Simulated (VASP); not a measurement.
Input:

```
CELL_PARAMETERS angstrom
      1.98564    -3.43924     0.00000
      1.98564     3.43924     0.00000
      0.00000     0.00000     5.16129
ATOMIC_POSITIONS crystal
  Ni 0.00000 0.00000 0.50000
  Ni 0.00000 0.00000 0.00000
  Sb 0.33333 0.66667 0.25000
  Sb 0.66667 0.33333 0.75000
```

Level of theory: PBE GGA, VASP's PBE PAW potentials (set 64) (plane waves; VASP). Numerical set-up: 480 eV cut-off, 18×18×10 Γ-centred mesh, first-order Methfessel-Paxton smearing of 0.10 eV, potentials Ni Sb.

Each row applies one change to this cell, which was relaxed at other settings and keeps the small stress of the first row; at a fixed cut-off the stress holds a Pulay part, so it need not integrate to ΔE exactly. Stress is in GPa, positive when the cell is compressed.

```csv
change,ΔE (meV/atom),σxx,σyy,σzz,"largest shear component, with its sign (GPa)",largest force (eV/Å)
none,0.0,-0.07,-0.07,0.03,0.00,0.000
biaxial strain of +0.5 % in the xy plane,0.8,-1.35,-1.35,-0.72,0.00,0.000
biaxial strain of -0.5 % in the xy plane,0.7,1.29,1.29,0.82,0.00,0.000
biaxial strain of +1.0 % in the xy plane,2.9,-2.54,-2.54,-1.43,0.00,0.000
biaxial strain of -1.0 % in the xy plane,2.9,2.74,2.74,1.64,0.00,0.000
biaxial strain of +1.5 % in the xy plane,6.4,-3.63,-3.63,-2.07,0.00,0.000
biaxial strain of -1.5 % in the xy plane,6.7,4.26,4.26,2.48,0.00,0.000
biaxial strain of +2.0 % in the xy plane,11.1,-4.67,-4.67,-2.72,0.00,0.000
biaxial strain of -2.0 % in the xy plane,12.2,5.87,5.87,3.38,0.00,0.000
biaxial strain of +2.5 % in the xy plane,16.9,-5.66,-5.66,-3.32,0.00,0.000
biaxial strain of -2.5 % in the xy plane,19.4,7.57,7.57,4.34,0.00,0.000
biaxial strain of +3.0 % in the xy plane,23.9,-6.58,-6.58,-3.89,0.00,0.000
biaxial strain of -3.0 % in the xy plane,28.5,9.37,9.37,5.37,0.00,0.000
```

Failed runs are left out, and for metals the shear rows, which the mesh's noise covers.

The compound is NiSb in the NiAs type structure. The run is not spin-polarised, so no magnetic state was tried.
